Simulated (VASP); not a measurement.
Computed with HSE06 screened hybrid with spin-orbit coupling, VASP's PBE PAW potentials (set 64) (plane waves; VASP 6.6.1).

Input for VASP

KPOINTS:
```
kpoints
0
Gamma
6 6 6
0 0 0
```

INCAR:
```
! general
SYSTEM     = HgSe
PREC       = Accurate
ENCUT      = 350
LREAL      = .FALSE.
LASPH      = .TRUE.
ISYM       = 3

! electronic loop
EDIFF      = 1E-6
NELM       = 60
ALGO       = Normal
LMAXMIX    = 6

! smearing
ISMEAR     = 0
SIGMA      = 0.05

! functional
GGA        = PE
LHFCALC    = .TRUE.
AEXX       = 0.25
HFSCREEN   = 0.2
PRECFOCK   = Fast
GGA_COMPAT = .FALSE.

! spin
MAGMOM     = 6*0
LSORBIT    = .TRUE.

! ions
ISIF       = 0

! output
LWAVE      = .FALSE.
LCHARG     = .FALSE.
```

### POSCAR
```
HgSe
4.4250550
  0.0000000000   0.7071068442   0.7071068442
  0.7071068442   0.0000000000   0.7071068442
  0.7071068442   0.7071068442   0.0000000000
Hg Se
1 1
Cart
  0.0000000000   0.0000000000   0.0000000000
  0.3535534221   0.3535534221   0.3535534221
```

**KPOINTS_OPT**
```
named points and PBE's band edges
8
Reciprocal
  0.000000   0.000000   0.000000 1 ! GAMMA
 -0.500000  -0.500000   0.000000 1 ! X
  0.000000   0.000000   0.500000 1 ! L
 -0.500000  -0.250000   0.250000 1 ! W
 -0.375000   0.000000   0.375000 1 ! K
 -0.375000  -0.375000   0.250000 1 ! U
 -0.464290  -0.232140   0.267860 1 ! near an edge
 -0.464290  -0.464290   0.000000 1 ! near an edge
```

POTCAR, in this order: Hg Se (PBE.64 set). Program: vasp_ncl. Read from the step before: WAVECAR.

Output

### OUTCAR
```
 ion  position               nearest neighbor table
   1  0.000  0.000  0.000-   2 2.71   2 2.71   2 2.71   2 2.71
   2  0.250  0.250  0.250-   1 2.71   1 2.71   1 2.71   1 2.71
  LATTYP: Found a face centered cubic cell.
 ALAT       =     6.2579733526
 Subroutine PRICEL returns:
 Original cell was already a primitive cell.
 Subroutine GETGRP returns: Found 24 space group operations
The static configuration has the point symmetry T_d .
The dynamic configuration has the point symmetry T_d .
The overall configuration has the point symmetry T_d .
 Subroutine INISYM returns: Found 24 space group operations
 Subroutine IBZKPT returns following result:
 Found     22 irreducible k-points:

 Following reciprocal coordinates:
            Coordinates               Weight
  0.000000  0.000000  0.000000      1.000000
  0.166667  0.000000  0.000000      4.000000
 -0.166667  0.000000  0.000000      4.000000
  0.333333  0.000000  0.000000      4.000000
 -0.333333  0.000000  0.000000      4.000000
  0.500000  0.000000  0.000000      4.000000
  0.166667  0.166667  0.000000      6.000000
  0.333333  0.166667  0.000000     12.000000
 -0.333333 -0.166667  0.000000     12.000000
  0.500000  0.166667  0.000000     12.000000
  0.500000 -0.166667  0.000000     12.000000
 -0.333333  0.166667  0.000000     12.000000
  0.333333 -0.166667  0.000000     12.000000
 -0.166667  0.166667  0.000000     12.000000
  0.333333  0.333333  0.000000      6.000000
  0.500000  0.333333  0.000000     12.000000
  0.500000 -0.333333  0.000000     12.000000
 -0.333333  0.333333  0.000000     12.000000
  0.500000  0.500000  0.000000      3.000000
  0.500000  0.333333  0.166667     24.000000
 -0.333333  0.333333  0.166667     24.000000
 -0.333333  0.500000  0.166667     12.000000
 Subroutine IBZKPT_HF returns following result:
   k-points           NKPTS =     22   k-points in BZ     NKDIM =    216   number of bands    NBANDS=     26
   number of dos      NEDOS =    301   number of ions     NIONS =      2
   total plane-waves  NPLWV =  21952
   dimension x,y,z NGX =    28 NGY =   28 NGZ =   28
   dimension x,y,z NGXF=    56 NGYF=   56 NGZF=   56
   ions per type =               1   1
   PREC   = accura    normal or accurate (medium, high low for compatibility)
   ISTART =      1    job   : 0-new  1-cont  2-samecut
   ICHARG =      0    charge: 1-file 2-atom 10-const
   ISPIN  =      1    spin polarized calculation?
   LNONCOLLINEAR =      T non collinear calculations
   LSORBIT =      T    spin-orbit coupling
   INIWAV =      1    electr: 0-lowe 1-rand  2-diag
   ENCUT  =  350.0 eV  25.72 Ry    5.07 a.u.   6.75  6.75  6.75*2*pi/ulx,y,z
   NELM   =     60;   NELMIN=  2; NELMDL=  0     # of ELM steps
   EDIFF  = 0.1E-05   stopping-criterion for ELM
   LREAL  =      F    real-space projection
   NLSPLINE    = F    spline interpolate recip. space projectors
   LMAXMIX     =    6 max onsite mixed and CHGCAR
   VOSKOWN=      0    Vosko Wilk Nusair interpolation
   EDIFFG = 0.1E-04   stopping-criterion for IOM
   NSW    =      0    number of steps for IOM
   NBLOCK =      1;   KBLOCK =      1    inner block; outer block
   IBRION =     -1    ionic relax: 0-MD 1-quasi-New 2-CG
   NFREE  =      0    steps in history (QN), initial steepest desc. (CG)
   ISIF   =      0    stress and relaxation
   ISYM   =      3    0-nonsym 1-usesym 2-fastsym
   TEIN   =    0.0    initial temperature
   TEBEG  =    0.0;   TEEND  =   0.0 temperature during run
   SMASS  =  -3.00    Nose mass-parameter (am)
   PSTRESS=    0.0 pullay stress
   NELECT =      18.0000    total number of electrons
   EFERMI =   0.00;   METHOD = LEGACY
   ISMEAR =     0;   SIGMA  =   0.05  broadening in eV -4-tet -1-fermi 0-gaus
   IALGO  =     38    algorithm
...
```

File OSZICAR:
```
       N       E                     dE             d eps       ncg     rms          rms(c)
DAV:   1    -0.556547036577E+01   -0.55655E+01   -0.49942E-01  1164   0.913E+00    0.253E+00
DAV:   2    -0.557206104620E+01   -0.65907E-02   -0.63757E-02  1264   0.291E+00    0.147E+00
DAV:   3    -0.557041614167E+01    0.16449E-02   -0.45963E-03  1306   0.801E-01    0.879E-01
DAV:   4    -0.556993631106E+01    0.47983E-03   -0.51234E-04  1262   0.236E-01    0.527E-01
DAV:   5    -0.556981145085E+01    0.12486E-03   -0.10855E-04  1180   0.975E-02    0.311E-01
DAV:   6    -0.556977795856E+01    0.33492E-04   -0.24767E-05  1232   0.477E-02    0.183E-01
DAV:   7    -0.556976605970E+01    0.11899E-04   -0.50217E-06  1204   0.224E-02    0.107E-01
DAV:   8    -0.556976273986E+01    0.33198E-05   -0.23574E-06  1184   0.133E-02    0.629E-02
DAV:   9    -0.556976210285E+01    0.63701E-06   -0.88480E-07   976   0.773E-03
   1 F= -.55697621E+01 E0= -.55696315E+01  d E =-.261199E-03  mag=    -0.0000    -0.0000    -0.0000
       N       E                     dE             ncg
```

**OUTCAR**
```
------------------------ aborting loop because EDIFF is reached ----------------------------------------
  volume of cell :       61.27
      direct lattice vectors                 reciprocal lattice vectors
     0.000000000  3.128986676  3.128986676    -0.159796142  0.159796142  0.159796142
     3.128986676  0.000000000  3.128986676     0.159796142 -0.159796142  0.159796142
     3.128986676  3.128986676  0.000000000     0.159796142  0.159796142 -0.159796142
  FREE ENERGIE OF THE ION-ELECTRON SYSTEM (eV)
  ---------------------------------------------------
  free  energy   TOTEN  =        -5.5697621028 eV

  energy  without entropy=       -5.5695009039  energy(sigma->0) =       -5.56963150

  exchange ACFDT corr.  =         0.00000000  see jH, gK, PRB 81, 115126

 Ion:    1  E_soc:     -0.5291401

 Ion:    2  E_soc:     -0.0456161
```
(Selected blocks of OUTCAR.)

The compound is HgSe in the zinc blende structure. It was relaxed first, which changed the volume by +9 %.
